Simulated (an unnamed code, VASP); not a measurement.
# Cross-check of RbTlH2 (alpha-NaFeO2 type (invented)) between VASP and the unnamed code, part 2 of 2

One calculation is typed for both programs; each brings its own data sets. How far apart do they land? The cell is generated by rule, not measured, and may not be a known phase. Of the first pair: The cell is taken from a series of runs on this material, whose earlier steps may have relaxed, scaled, displaced or heated it; both programs get it as it stands.

VASP 6.6.1 and the unnamed code.

So far: Set-up; VASP: relaxation of cell and atoms, PBE, pair 1.

**3. The unnamed code: relaxation of cell and atoms, PBE, pair 1**

Level of this step: the unnamed code beside VASP: Kohn-Sham DFT, plane waves, PBE (unnamed code).

The unnamed code runs on its default PAW (the set named soft_2) files.

The same cell, functional, mesh and smearing now go to the unnamed code, which takes its cutoff from its data sets.

The input, input.yaml:

```yaml
crystal:
  lattice:
    - [2.0747627588, 1.197864996, 6.3996248501]
    - [-2.0747627588, 1.197864996, 6.3996248501]
    - [0.0, -2.3957295159, 6.3996249392]
  atoms:
    - { symbol: Rb, position: [1.0, 0.0, 0.0] }
    - { symbol: Tl, position: [0.5, 0.5, 0.5] }
    - { symbol: H, position: [0.2437228073, 0.2437228073, 0.2437228073] }
    - { symbol: H, position: [0.7562771927, 0.7562771927, 0.7562771927] }
kpoints:
  mp_grid: { grid: [12, 12, 12] }
hamiltonian:
  xc: pbe
scf:
  occupations: { method: gaussian, width: 0.1 }
output:
  forces: true
  stress: true
  eigenvalues: true
  write_density: true
  write_potential: true
  elf: true
  volumetric_format: npy
relax:
  adjacent_minimum: "off"
  f_tol: 0.005
  max_steps: 80
  cell: { stress_tol: 0.05 }
```

On the command line:

```console
> dft run input.yaml --threads 2 --pin off --max-ram 5120MiB --backend cpu --events-out ev --progress --plain --runs-dir out
```

Numbers of over 12 decimals in the logs are rounded to 6 here.

What it wrote:

```text
basis.fft_grid_basis auto: the FFT boxes are laid along the combinations [[1, -1, 0], [0, 1, 0], [0, -1, 1]] of the cell's own vectors, 4.150, 6.833 and 4.150 Å long. The dense box has 30×48×30 points. Along the cell's own vectors, as sized, it would have 48×48×48, 2.56 times as many. Of the 12 symmetry operations that the crystal satisfies within crystal.symmetry.tolerance (time reversal apart; of a slab, those that [...]
Engine: dft, x86_64-unknown-linux-gnu
Pseudopotentials: kind: paw
Pseudopotential: Rb, paw, valence charge 9, recommended cutoff 420 eV (normal), Rb.paw
Pseudopotential: Tl, paw, valence charge 13, recommended cutoff 420 eV (normal), Tl.paw
Pseudopotential: H, paw, valence charge 1, recommended cutoff 420 eV (normal), H.paw
Functional definition: PBE
  parameter kappa = 0.804
  parameter beta = 0.066725
  exchange = pbe_x(kappa = kappa, mu = beta*pi^2/3)
  correlation = pbe_c(beta = beta)
Crystal: 4 atoms, lattice volume = 95.429 Å³
Basis set: ecut = 420 eV, 1833 PW (Γ), FFT grids on a1−a2, a2, −a2+a3, exchange–correlation on 60×96×60 points (8 copies of the dense FFT grid, shifted against one another)
Bands: 16, of which v1, the nominal top of the filled ones, is band 12 counted from 1 (11 counted from 0)
Symmetry: 12 space group operations
Space group: R-3m (ITA 166), of the structure as read, at distance tolerance 4.6e-5 Å
k-points: 189 of 1728
Non-local potential: Rb, projectors of the file, l = 0: 3, l = 1: 2, l = 2: 2
Non-local potential: Tl, projectors of the file, l = 0: 2, l = 1: 2, l = 2: 2, l = 3: 1
Non-local potential: H, projectors of the file, l = 0: 2, l = 1: 1
PAW form: soft (Blöchl's): semilocal exchange-correlation on the pseudo side does not see the compensation charge
PAW one-centre angular grid: Rb, 110 points (default); XC on 64 Gauss nodes
PAW one-centre angular grid: Tl, 590 points (default); XC on 64 Gauss nodes
PAW one-centre angular grid: H, 110 points (default); XC on 64 Gauss nodes
Initial density: superposition of atomic densities (neutral atoms: chi_scale 0, normalization atom), corrected by the library's trained network
Initial wavefunctions: pseudopotential atomic-orbital guess
Functional: x = pbe(κ = 0.804, μ = 0.219515), c = pbe(β = 0.066725)
SCF iter   1: F=—  HF=-14742.604176 eV  |F-HF|=—  |Δ(HF+E_count)|=         —  Δρ=2.12e-3  dr2=5.03e-3  ethr=1.77e-3  ⟨swp⟩=6.3  Hψ=17210  notcnv=0
preconditioner: auto → Kerker (q_TF=auto, 2.168 Å⁻¹)  [metal: Δε(μ)=0.071 eV  Ē_g=12.263 eV  σ=0.100 eV  W_gap=0.38  n_scr=16 (ndim 8)  ℏωp=17.8 eV  f_vac=0.004  D(μ)=0.06/eV (n_scr^D=0)]
SCF iter   2: F=—  HF=-14742.603303 eV  |F-HF|=—  |Δ(HF+E_count)|=   8.73e-4  Δρ=1.26e-3  dr2=2.50e-3  ethr=2.10e-5  ⟨swp⟩=2.6  Hψ=6528  notcnv=0
SCF iter   3: F=—  HF=-14742.603510 eV  |F-HF|=—  |Δ(HF+E_count)|=   2.07e-4  Δρ=3.57e-4  dr2=3.31e-4  ethr=1.04e-5  ⟨swp⟩=2.0  Hψ=3385  notcnv=0
SCF iter   4: F=—  HF=-14742.603581 eV  |F-HF|=—  |Δ(HF+E_count)|=   7.13e-5  Δρ=1.23e-4  dr2=6.73e-5  ethr=1.38e-6  ⟨swp⟩=2.0  Hψ=3430  notcnv=0
SCF iter   5: F=—  HF=-14742.603583 eV  |F-HF|=—  |Δ(HF+E_count)|=   2.08e-6  Δρ=7.28e-5  dr2=1.42e-5  ethr=2.80e-7  ⟨swp⟩=2.0  Hψ=3589  notcnv=0
SCF iter   6: F=—  HF=-14742.603582 eV  |F-HF|=—  |Δ(HF+E_count)|=   7.12e-7  Δρ=3.19e-5  dr2=2.58e-6  ethr=5.91e-8  ⟨swp⟩=2.0  Hψ=3555  notcnv=0
SCF iter   7: F=—  HF=-14742.603582 eV  |F-HF|=—  |Δ(HF+E_count)|=   8.82e-8  Δρ=1.35e-5  dr2=5.29e-7  ethr=1.08e-8  ⟨swp⟩=2.0  Hψ=4546  notcnv=0
SCF iter   8: F=-14742.603583 eV  HF=-14742.603583 eV  |F-HF|=1.47e-10  |Δ(HF+E_count)|=   2.29e-7  Δρ=4.07e-6  dr2=2.85e-8  ethr=4.17e-10  ⟨swp⟩=7.4  Hψ=21888  notcnv=0
SCF 1 converged in 8 iterations: F = -14742.603583 eV  dr2 = 2.85e-8
  greatest PAW one-centre occupation: 0.974 electrons in one spin orbital (limit 2), on the Rb atom at site 0 (counted from 0), in its partial waves of l = 0
relax step   1: F+E_penalty+E_count = -14742.60358256 eV  Δ(F+E_penalty+E_count) = +0.000e0 eV  max|allowed force component| = 1.419e-3 eV/Å  Δτ_max = 0.0000 Å  P = -0.019 GPa  Ω = 95.429 Å³  (8 SCF iters, dr2 threshold 1.00e-7 eV, accepted)
Initial density: handed on by an earlier stage of this run
Initial wavefunctions: pseudopotential atomic-orbital guess (no wavefunctions were taken with the density)
iter 1 solved again at ethr=3.94e-7 eV; its pass at ethr=3.10e-3 eV (dr2=9.45e-5 eV) is discarded
SCF iter   1: F=—  HF=-14742.603582 eV  |F-HF|=—  |Δ(HF+E_count)|=         —  Δρ=3.87e-6  dr2=2.78e-8  ethr=3.94e-7  ⟨swp⟩=3.0  Hψ=26413  notcnv=0
eigensolver tolerance schedule: the retry pair's looser diagonalisation over-reported the residual by 3396.04 of it (diagonalisation noise at 0.76 of the residual, at the tolerance the schedule requests for it); recorded, not acted on — ethr = c·dr2/N_el stays at c = 1.0e-1
preconditioner: auto → Kerker (q_TF=auto, 2.168 Å⁻¹)  [metal: Δε(μ)=0.069 eV  Ē_g=12.258 eV  σ=0.100 eV  W_gap=0.37  n_scr=16 (ndim 8)  ℏωp=17.8 eV  f_vac=0.008  D(μ)=0.07/eV (n_scr^D=0)]
SCF iter   2: F=—  HF=-14742.603583 eV  |F-HF|=—  |Δ(HF+E_count)|=   1.94e-7  Δρ=2.65e-6  dr2=1.68e-8  ethr=1.16e-10  ⟨swp⟩=3.4  Hψ=7341  notcnv=0
SCF iter   3: F=—  HF=-14742.603583 eV  |F-HF|=—  |Δ(HF+E_count)|=   4.80e-9  Δρ=1.26e-6  dr2=3.22e-9  ethr=7.00e-11  ⟨swp⟩=3.0  Hψ=5121  notcnv=0
SCF iter   4: F=—  HF=-14742.603583 eV  |F-HF|=—  |Δ(HF+E_count)|=  3.64e-12  Δρ=5.12e-7  dr2=7.93e-10  ethr=1.34e-11  ⟨swp⟩=2.3  Hψ=3731  notcnv=0
SCF iter   5: F=—  HF=-14742.603583 eV  |F-HF|=—  |Δ(HF+E_count)|=  1.06e-10  Δρ=2.00e-7  dr2=8.54e-11  ethr=3.31e-12  ⟨swp⟩=2.0  Hψ=3593  notcnv=0
SCF iter   6: F=-14742.603583 eV  HF=-14742.603583 eV  |F-HF|=3.64e-12  |Δ(HF+E_count)|=  3.64e-11  Δρ=8.29e-8  dr2=1.01e-11  ethr=1.00e-12  ⟨swp⟩=6.8  Hψ=14067  notcnv=0
SCF 2 converged in 6 iterations: F = -14742.603583 eV  dr2 = 1.01e-11
relax step   2: F+E_penalty+E_count = -14742.60358256 eV  Δ(F+E_penalty+E_count) = -8.604e-9 eV  max|allowed force component| = 1.497e-3 eV/Å  Δτ_max = 0.0000 Å  P = -0.019 GPa  Ω = 95.429 Å³  stress off target by 4.28e-2 GPa  SCF on the basis re-selected at this cell (its energy is not comparable with the rows above)  (6 SCF iters)
basis re-selected at this cell: Δ(F+E_penalty+E_count) = -8.604e-9 eV, ΔP = -0.000 GPa vs the last step (what re-selecting the basis moved, of the pressure what is left beyond the Pulay correction that the steps carried, after the strain that the cell walked since its last selection, with what the two solves' SCF thresholds leave and, on support functions, any second-order correction that the steps lacked; it is no m [...]
SCF converged after 6 iterations
Free energy (F): -14742.603583 eV
Harris-Foulkes:  -14742.603583 eV  (|F-HF|=3.64e-12)
Internal energy: -14742.603247 eV  (E = F + TS)
E sigma→0 (E₀):  -14742.603415 eV
Entropy (-TS):   -0.000336 eV (-0.084 meV/atom)
Fermi energy:    5.281303 eV
--- Per-component energies (eV) ---
  E_band       = -140.956089
  E_kinetic    = 549.455460
  E_local      = -1724.982315  (includes V_loc(G=0)·N_el)
  E_nonlocal   = 493.357308
  E_hartree    = 575.064538
  E_xc         = -379.057837
  E_vxc        = -301.549592  (∫ρ·V_xc dr)
  E_paw        = -12780.843676  (= ΣΔE_a)
  E_vpaw       = -307.363883  (= ΣTr[D̂ρ^β])
  E_aug_tail   = -0.002106  (compensation charges beyond the density's cutoff)
  E_ewald      = -1475.594619
  E_smearing   = -0.000336  (= −TS)
  E_closure    = -0.000000  (closes the sum)
  Σ components = -14742.603583   (vs F -14742.603583, Δ=0.00e0)
--- Forces (eV/Å), atoms counted from 1 ---
  atom   1  Rb     0.00000000     0.00000000    -0.00000000
  atom   2  Tl     0.00000000    -0.00000000     0.00000000
  atom   3  H      0.00000000    -0.00000000    -0.00149677
  atom   4  H      0.00000000     0.00000000     0.00149677
  max |Σ_I F_I| component: 4.21e-30 eV/Å
--- Stress (GPa, compression-positive) ---
       -0.007002       0.000000      -0.000000
        0.000000      -0.007002      -0.000000
        0.000000      -0.000000      -0.042795
  P = ⅓ Tr σ = -0.0189 GPa (-0.189 kbar)
--- Band table (eV; the first three rows and the last of 189) ---
  k-point 0: bands = [... 8 lower, -6.4510, -2.4064, 2.4246, 4.1147, 8.3242, 8.9083, 10.0446, 10.0446]
  k-point 1: bands = [... 8 lower, -6.4453, -2.3242, 2.4420, 4.1360, 7.9854, 8.4859, 9.7383, 10.0348]
  k-point 2: bands = [... 8 lower, -6.4318, -2.0845, 2.5053, 4.0771, 7.3664, 7.8161, 9.1855, 10.0306]
  k-point 188: bands = [... 8 lower, -6.4279, -2.0927, 1.3703, 5.3272, 7.9080, 8.9830, 9.3620, 9.3620]
--- Relaxed structure (1 steps of the walk, 1 accepted, 1 SCFs on fresh bases) ---
  F+E_penalty+E_count = -14742.60358256 eV   max|allowed force component| = 1.497e-3 eV/Å   (the final SCF, on the basis selected at the relaxed cell)
  cell:  # Å, volume = 95.4294 Å³
    - [2.074763, 1.197865, 6.399625]
    - [-2.074763, 1.197865, 6.399625]
    - [0.0, -2.395730, 6.399625]
  atoms:
    - { symbol: Rb, position: [1.0, 5.551115123125783e-17, 0.0] }
    - { symbol: Tl, position: [0.5, 0.5, 0.500000] }
    - { symbol: H, position: [0.2437228073, 0.2437228073, 0.243723] }
    - { symbol: H, position: [0.7562771927, 0.7562771927, 0.756277] }
```

Run time: 5.3 s. Hardware: 2 threads of AMD EPYC 9R45 (Zen 5), shared host; peak memory 0.63 GiB.

Reading the cycles: dr2 is the Hartree energy of the density residual (eV), the measure of convergence; HF is the Harris–Foulkes estimate of the energy, which meets the free energy F at convergence.

**4. Differences**

Known differences besides the potentials themselves: the cutoff is 420 eV in the unnamed code and 500 eV in VASP; the unnamed code adds a Pulay correction to the stress that steers its cell, VASP none. Total energies have different zeros and are not compared.

Both answers:

```csv
quantity,unnamed code,VASP,difference
volume (Å³),95.43,95.09,+0.36 %
"edge a after relaxation, in the typed setting (Å)",6.833,6.823,+0.15 %
```

**5. VASP: relaxation of cell and atoms, PBE, pair 2**

The relaxed volume is the usual yardstick between codes: in a stiff, nearly cubic crystal its relative difference is about their pressure difference at one cell divided by the bulk modulus. Its start cell is another than that of the pair before, and may be another structure of the material.

The input, INCAR:

```
SYSTEM = RbTlH2
PREC = Accurate
ENCUT = 500
EDIFF = 1E-07
NELM = 120
ISMEAR = 0
SIGMA = 0.02
LREAL = .FALSE.
ALGO = Normal
GGA = PE
NBANDS = 18
LORBIT = 11
LWAVE = .FALSE.
LCHARG = .FALSE.
ISIF = 3
IBRION = 2
NSW = 80
EDIFFG = -0.005
LASPH = .TRUE.
GGA_COMPAT = .FALSE.
NELMIN = 4
KPAR = 2
```

The input, POSCAR:

```
RbTlH2
1.0
    2.0722419172      1.1964097350      6.3978809893
   -2.0722419172      1.1964097350      6.3978809893
    0.0000000000     -2.3928185126      6.3978809980
Rb Tl H
1 1 2
Direct
    0.0000000000      0.0000000000      0.0000000000
    0.4999999547      0.4999999547      0.5000001651
    0.2436721315      0.2436721315      0.2436722367
    0.7563277282      0.7563277282      0.7563280438
```

The input, KPOINTS:

```
Automatic mesh
0
Gamma
12 12 12
0 0 0
```

Potentials, in the order of the species: Rb_sv, Tl_d and H (PBE family, release 64).

On the command line:

```console
> mpirun -np 2 vasp_std
```

What it wrote:

```text
[... set-up lines as in an earlier step ...]
 entering main loop
       N       E                     dE             d eps       ncg     rms          rms(c)
DAV:   1     0.107120551196E+03    0.10712E+03   -0.11253E+04  6804   0.114E+03
DAV:   2    -0.544620377502E+01   -0.11257E+03   -0.11000E+03  7732   0.222E+02
DAV:   3    -0.103838052130E+02   -0.49376E+01   -0.49267E+01 10624   0.414E+01
DAV:   4    -0.104282885799E+02   -0.44483E-01   -0.44458E-01  8568   0.367E+00
[...]
DAV:  13    -0.929087852879E+01   -0.20005E-05   -0.30455E-06  8962   0.995E-03    0.187E-03
DAV:  14    -0.929087887936E+01   -0.35057E-06   -0.67802E-07  7262   0.449E-03    0.722E-04
DAV:  15    -0.929087891537E+01   -0.36009E-07   -0.30764E-08  7010   0.110E-03
   1 F= -.92908789E+01 E0= -.92908691E+01  d E =-.929088E+01
[...]
N       E                     dE             d eps       ncg     rms          rms(c)
DAV:   1    -0.929093015842E+01   -0.51279E-04   -0.12247E-03  7058   0.249E-01    0.350E-02
[...]
DAV:   6    -0.929088950060E+01   -0.10404E-06   -0.49672E-08  3832   0.173E-03    0.270E-04
DAV:   7    -0.929088950460E+01   -0.39986E-08   -0.38850E-09  3682   0.513E-04
   2 F= -.92908895E+01 E0= -.92908798E+01  d E =-.105892E-04
[...]
trial-energy change:   -0.000011  1 .order   -0.000011   -0.000012   -0.000010
 step:   4.0000(harm=  5.7562)  dis= 0.00011  next Energy=    -9.290912 (dE=-0.333E-04)
[...]
N       E                     dE             d eps       ncg     rms          rms(c)
DAV:   1    -0.929127710579E+01   -0.38761E-03   -0.11042E-02  6938   0.749E-01    0.105E-01
DAV:   2    -0.929098390823E+01    0.29320E-03   -0.60631E-04  7322   0.202E-01    0.433E-02
DAV:   3    -0.929091159716E+01    0.72311E-04   -0.19090E-04  7444   0.105E-01    0.253E-02
DAV:   4    -0.929091010618E+01    0.14910E-05   -0.22445E-05  9928   0.335E-02    0.447E-03
DAV:   5    -0.929091024052E+01   -0.13434E-06   -0.45023E-06  8478   0.189E-02    0.319E-03
DAV:   6    -0.929091052530E+01   -0.28478E-06   -0.45171E-07  8256   0.515E-03    0.830E-04
DAV:   7    -0.929091053684E+01   -0.11546E-07   -0.14403E-08  3810   0.969E-04
   3 F= -.92909105E+01 E0= -.92909011E+01  d E =-.316215E-04
[...]
reached required accuracy - stopping structural energy minimisation
```

OUTCAR, selected parts (step 5):

```text
  Total        0.0092832      0.0092832     -0.0112117      0.0000000     -0.0000000      0.0000000
  in kB        0.1565314      0.1565314     -0.1890491      0.0000000     -0.0000000      0.0000000
  external PRESSURE =       0.0413379 kB  Pullay stress =       0.0000000 kB

 POSITION                                       TOTAL-FORCE (eV/Angst)
 -----------------------------------------------------------------------------------
      0.00000      0.00000      0.00000         0.000000     -0.000000     -0.000000
      0.00000     -0.00000      9.58253        -0.000000      0.000000     -0.000000
      0.00000     -0.00000      4.66989         0.000000     -0.000000     -0.001521
      0.00000     -0.00000     14.49518        -0.000000      0.000000      0.001521
 -----------------------------------------------------------------------------------
    total drift:                               -0.000000      0.000391     -0.000362

  FREE ENERGIE OF THE ION-ELECTRON SYSTEM (eV)
  ---------------------------------------------------
  free  energy   TOTEN  =        -9.2909105368 eV

  energy  without entropy=       -9.2908916447  energy(sigma->0) =       -9.29090109

[... 2 parts as in an earlier step ...]

[... 2 further parts left out ...]
[key lines of the parts left out:]
E-fermi :   2.2913
```

**6. The unnamed code: relaxation of cell and atoms, PBE, pair 2**

Its own start cell and the same functional, mesh and smearing now go to the unnamed code, which takes its cutoff from its data sets.

The two relaxations start from unlike cells of this crystal, so only their ends are compared.

input.yaml, the sections that differ from step 3:

```yaml
crystal:
  lattice:
    - [2.057681, 1.188003, 6.720357]
    - [-2.057681, 1.188003, 6.720357]
    - [0.0, -2.376005, 6.720357]
  atoms:
    - { symbol: Rb, position: [1.0, 0.0, 0.0] }
    - { symbol: Tl, position: [0.5, 0.5, 0.5] }
    - { symbol: H, position: [0.25, 0.25, 0.25] }
    - { symbol: H, position: [0.75, 0.75, 0.75] }
scf:
  occupations: { method: gaussian, width: 0.02 }
output:
  forces: true
  stress: true
  eigenvalues: true
# kpoints, hamiltonian, relax: as in step 3
```

On the command line:

```console
> dft run input.yaml --threads 2 --pin off --max-ram 5120MiB --backend cpu --events-out ev --progress --plain --runs-dir out
```

What it wrote:

```text
[...]
Crystal: 4 atoms, lattice volume = 98.569 Å³
Basis set: ecut = 420 eV, 1901 PW (Γ), FFT grids on a1−a3, a2−a3, a3, exchange–correlation on 60×60×96 points (8 copies of the dense FFT grid, shifted against one another)
Bands: 16, of which v1, the nominal top of the filled ones, is band 12 counted from 1 (11 counted from 0)
Symmetry: 12 space group operations
[...]
--- Relaxed structure (5 steps of the walk, 5 accepted, 1 SCFs on fresh bases) ---
[...]
cell:  # Å, volume = 95.4294 Å³
    - [2.074763, 1.197865, 6.399625]
    - [-2.074763, 1.197865, 6.399625]
    - [0, -2.395730, 6.399625]
  atoms:
    - { symbol: Rb, position: [1.0, 0.0, 0.0] }
    - { symbol: Tl, position: [0.5, 0.5, 0.5] }
    - { symbol: H, position: [0.243723, 0.243723, 0.243723] }
    - { symbol: H, position: [0.756277, 0.756277, 0.756277] }
[key lines of the parts left out:]
SCF converged after 5 iterations
Free energy (F): -14742.603420 eV
Fermi energy:    5.316258 eV
P = ⅓ Tr σ = -0.0128 GPa (-0.128 kbar)
```

Wall time 13 s (2 threads of AMD EPYC 9R45 (Zen 5), shared host); peak memory 0.64 GiB.

**7. Differences**

Compared:

```csv
quantity,unnamed code,VASP,difference
volume (Å³),95.43,95.02,+0.43 %
"edge a after relaxation, in the typed setting (Å)",6.833,6.822,+0.17 %
```

**8. Summary of results**

```yaml
difference_in_volume_relaxation_of_cell_and_atoms_pbe_pair_1: 0.36 %
difference_in_volume_relaxation_of_cell_and_atoms_pbe_pair_2: 0.43 %
```

The difference in volume is 0.43 % (relaxation of cell and atoms, PBE, pair 2), within the 1.2 % picked in this series as the mark of a large difference, as far as the stopping tolerances let one tell. How closely two codes agree says nothing of how well the functional describes the real material.

[Lines on the potential files, build, host, timing and source positions are cut from VASP's logs without a mark.]

[Logs are printed without paths, hosts, clocks, repeated set-up lines and the standing remarks that a program may print on its own settings, such as how far it seeks lower states.]

[Hosts, paths, dates, database ids (printed as entryN), source tags and the programs' standing remarks are cut or masked in the printed files.]

[VASP runs that did not converge can be left out without a line of their own.]
